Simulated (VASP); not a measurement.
Here is the system:

```
CELL_PARAMETERS angstrom
      1.35224    -2.34215     0.00000
      1.35224     2.34215     0.00000
      0.00000     0.00000     4.27898
ATOMIC_POSITIONS crystal
  Ru 0.33333 0.66667 0.25000
  Ru 0.66667 0.33333 0.75000
```

These are PBE GGA, VASP's PBE PAW potentials (set 64) (plane waves; VASP) values and carry that method's errors. Numerical set-up: 500 eV cut-off, 15×15×9 Γ-centred mesh, first-order Methfessel-Paxton smearing of 0.10 eV, potentials Ru_pv.

**Question.** The ions, cell shape and volume at an external pressure of 10.0 GPa are relaxed. Give the cell that the relaxation ends in.

**Answer.** 
```
CELL_PARAMETERS angstrom
      1.34490    -2.32944     0.00000
      1.34490     2.32944     0.00000
      0.00000     0.00000     4.26161
ATOMIC_POSITIONS crystal
  Ru 0.33333 0.66667 0.25000
  Ru 0.66667 0.33333 0.75000
```
Space group P6_3/mmc (194), at a tolerance of 0.03 Å.

**Question.** How do energy and volume change from the first to the last step?

**Answer.** The energy (σ→0) changes by +9.4 meV/atom and the volume by -1.5 %, in 7 ionic steps.

The solid is elemental Ru in the hcp structure. This run relaxes it under an external pressure of 10 GPa. The starting cell isn't the zero-pressure one: at this level it is already under about 4.9 GPa, so the changes in energy and volume are only part of the response to 10 GPa. Symmetry was kept, so distortions that lower it aren't found.
